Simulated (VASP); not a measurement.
Output of a VASP run:

OUTCAR:
```
 ion  position               nearest neighbor table
   1  0.506  0.500  0.496-   5 1.97   4 1.98   3 1.98   6 2.00   3 2.03   4 2.05   2 3.57   2 3.57
                             2 3.59   2 3.59   2 3.61   2 3.62   2 3.63   2 3.63
   2  0.998  0.997  0.995-   3 1.93   5 1.97   6 1.97   4 1.99   5 2.01   6 2.01   1 3.57   1 3.57
                             1 3.59   1 3.59   1 3.61   1 3.62   1 3.63   1 3.63
   3  0.702  0.702  0.006-   2 1.93   1 1.98   1 2.03
   4  0.297  0.307  0.012-   1 1.98   2 1.99   1 2.05
   5  0.808  0.199  0.504-   1 1.97   2 1.97   2 2.01
   6  0.189  0.794  0.486-   2 1.97   1 2.00   2 2.01
  LATTYP: Found a simple tetragonal cell.
 ALAT       =     4.6152000000
 C/A-ratio  =     0.6603787485
 Subroutine PRICEL returns:
 Original cell was already a primitive cell.
 Subroutine GETGRP returns: Found  1 space group operations
The static configuration has the point symmetry C_1 .
The dynamic configuration has the point symmetry C_1 .
 Subroutine INISYM returns: Found  1 space group operations
 Subroutine IBZKPT returns following result:
 Found     52 irreducible k-points:

 Following reciprocal coordinates:
            Coordinates               Weight
  0.000000  0.000000  0.000000      1.000000
  0.250000  0.000000  0.000000      2.000000
  0.000000  0.250000  0.000000      2.000000
  0.500000  0.000000  0.000000      1.000000
  0.000000  0.500000  0.000000      1.000000
  0.250000  0.250000  0.000000      2.000000
 -0.250000  0.250000  0.000000      2.000000
  0.500000  0.250000  0.000000      2.000000
 -0.250000  0.500000  0.000000      2.000000
  0.500000  0.500000  0.000000      1.000000
  0.000000  0.000000  0.166667      2.000000
  0.250000  0.000000  0.166667      2.000000
  0.000000  0.250000  0.166667      2.000000
 -0.250000  0.000000  0.166667      2.000000
  0.000000 -0.250000  0.166667      2.000000
  0.500000  0.000000  0.166667      2.000000
  0.000000  0.500000  0.166667      2.000000
  0.250000  0.250000  0.166667      2.000000
 -0.250000  0.250000  0.166667      2.000000
 -0.250000 -0.250000  0.166667      2.000000
  0.250000 -0.250000  0.166667      2.000000
  0.500000  0.250000  0.166667      2.000000
 -0.250000  0.500000  0.166667      2.000000
  0.500000 -0.250000  0.166667      2.000000
  0.250000  0.500000  0.166667      2.000000
  0.500000  0.500000  0.166667      2.000000
  0.000000  0.000000  0.333333      2.000000
  0.250000  0.000000  0.333333      2.000000
  0.000000  0.250000  0.333333      2.000000
 -0.250000  0.000000  0.333333      2.000000
  0.000000 -0.250000  0.333333      2.000000
  0.500000  0.000000  0.333333      2.000000
  0.000000  0.500000  0.333333      2.000000
  0.250000  0.250000  0.333333      2.000000
 -0.250000  0.250000  0.333333      2.000000
 -0.250000 -0.250000  0.333333      2.000000
  0.250000 -0.250000  0.333333      2.000000
  0.500000  0.250000  0.333333      2.000000
 -0.250000  0.500000  0.333333      2.000000
  0.500000 -0.250000  0.333333      2.000000
   k-points           NKPTS =     52   k-points in BZ     NKDIM =     52   number of bands    NBANDS=     20
   number of dos      NEDOS =    301   number of ions     NIONS =      6
   total plane-waves  NPLWV =  18000
   dimension x,y,z NGX =    30 NGY =   30 NGZ =   20
   dimension x,y,z NGXF=    60 NGYF=   60 NGZF=   40
   ions per type =               2   4
   PREC   = accura    normal or accurate (medium, high low for compatibility)
   ISTART =      0    job   : 0-new  1-cont  2-samecut
   ICHARG =      2    charge: 1-file 2-atom 10-const
   ISPIN  =      1    spin polarized calculation?
   LNONCOLLINEAR =      F non collinear calculations
   LSORBIT =      F    spin-orbit coupling
   INIWAV =      1    electr: 0-lowe 1-rand  2-diag
   ENCUT  =  400.0 eV  29.40 Ry    5.42 a.u.   7.53  7.53  4.97*2*pi/ulx,y,z
   NELM   =    100;   NELMIN=  2; NELMDL= -5     # of ELM steps
   EDIFF  = 0.1E-05   stopping-criterion for ELM
   LREAL  =      F    real-space projection
...
```

File OSZICAR:
```
       N       E                     dE             d eps       ncg     rms          rms(c)
DAV:   1     0.172870624532E+03    0.17287E+03   -0.16152E+04  2208   0.122E+03
DAV:   2    -0.263085392286E+02   -0.19918E+03   -0.19368E+03  2760   0.305E+02
DAV:   3    -0.339526705375E+02   -0.76441E+01   -0.76278E+01  2452   0.635E+01
DAV:   4    -0.339943549388E+02   -0.41684E-01   -0.41677E-01  2356   0.544E+00
DAV:   5    -0.339946022707E+02   -0.24733E-03   -0.24732E-03  2400   0.417E-01    0.960E+00
DAV:   6    -0.315210517486E+02    0.24736E+01   -0.98423E+00  2372   0.236E+01    0.313E+00
DAV:   7    -0.315321182192E+02   -0.11066E-01   -0.13703E-01  2232   0.257E+00    0.197E+00
DAV:   8    -0.315561211658E+02   -0.24003E-01   -0.50285E-02  2332   0.255E+00    0.165E-01
DAV:   9    -0.315569109481E+02   -0.78978E-03   -0.30888E-03  2468   0.426E-01    0.725E-02
DAV:  10    -0.315572007024E+02   -0.28975E-03   -0.22470E-04  2312   0.137E-01    0.284E-02
DAV:  11    -0.315571898983E+02    0.10804E-04   -0.95206E-05  2384   0.776E-02    0.430E-03
DAV:  12    -0.315571907360E+02   -0.83774E-06   -0.30866E-06  2092   0.172E-02
   1 F= -.31557191E+02 E0= -.31557191E+02  d E =-.168311E-10
```

File OUTCAR:
```
------------------------ aborting loop because EDIFF is reached ----------------------------------------
  FORCE on cell =-STRESS in cart. coord.  units (eV):
  Direction    XX          YY          ZZ          XY          YZ          ZX
  --------------------------------------------------------------------------------------
  Total       -2.5648698     -2.5654993     -2.5544347      0.0962379     -0.1223245      0.1967283
  in kB      -63.3010987    -63.3166330    -63.0435595      2.3751558     -3.0189741      4.8552641
  external PRESSURE =     -63.2204304 kB  Pullay stress =       0.0000000 kB
  volume of cell :       64.92
      direct lattice vectors                 reciprocal lattice vectors
     4.615200000  0.000000000  0.000000000     0.216675334  0.000000000  0.000000000
     0.000000000  4.615200000  0.000000000     0.000000000  0.216675334  0.000000000
     0.000000000  0.000000000  3.047780000     0.000000000  0.000000000  0.328107672
 POSITION                                       TOTAL-FORCE (eV/Angst)
 -----------------------------------------------------------------------------------
      2.33455      2.30835      1.51304        -0.249601      0.037336      0.302770
      4.60742      4.60206      3.03271         0.310360      0.195729      0.017480
      3.23960      3.23973      0.01930        -0.399011     -0.255900     -0.209039
      1.36987      1.41692      0.03679         0.273444     -0.109381     -0.301760
      3.73038      0.91986      1.53491        -0.229689      0.056170     -0.075560
      0.87137      3.66628      1.48271         0.294496      0.076046      0.266108
 -----------------------------------------------------------------------------------
    total drift:                               -0.000821     -0.000601     -0.003009
  FREE ENERGIE OF THE ION-ELECTRON SYSTEM (eV)
  ---------------------------------------------------
  free  energy   TOTEN  =       -31.5571907360 eV

  energy  without entropy=      -31.5571907360  energy(sigma->0) =      -31.55719074
```
(Selected blocks of OUTCAR.)

File POSCAR:
```
MgF2
1
    4.6152000000     0.0000000000     0.0000000000
    0.0000000000     4.6152000000     0.0000000000
    0.0000000000     0.0000000000     3.0477800000
Mg F
2 4
Direct
  0.5058390000   0.5001630000   0.4964400000
 -0.0016850000  -0.0028470000  -0.0049460000
  0.7019420000   0.7019690000   0.0063340000
  0.2968180000   0.3070120000   0.0120700000
  0.8082810000   0.1993100000   0.5036150000
  0.1888050000   0.7943930000   0.4864870000
```

Reconstruct the remaining input files.

Several could match; the one computed here: the input of the run itself, PBE GGA, plane waves, VASP's PBE PAW potentials (set 64).

KPOINTS:
```
Automatic mesh
0
Gamma
4 4 6
0 0 0
```

**INCAR**
```
ISMEAR = -1   ! Fermi-Dirac
GGA = PE   ! PBE
LWAVE = .FALSE.
LCHARG = .FALSE.
SIGMA = 0.05
PREC = Accurate
SYSTEM = MgF2
LREAL = .FALSE.   ! projection in real space or not
ENCUT = 400   ! plane-wave cut-off (eV)
NELM = 100   ! most electronic steps
EDIFF = 1E-6
ALGO = Normal
LASPH = .TRUE.   ! aspherical one-centre terms
ISIF = 2   ! forces and stress, cell fixed
```

POTCAR, in this order: Mg F (PBE.64 set). Program: vasp_std.

At this cut-off the stress carries a Pulay error, which pulls relaxed volumes low.

The structure comes from a computed database's MgF2 entry; how it stands against other phases isn't given here. The cell was not relaxed at this level, atoms are displaced from their ideal sites.
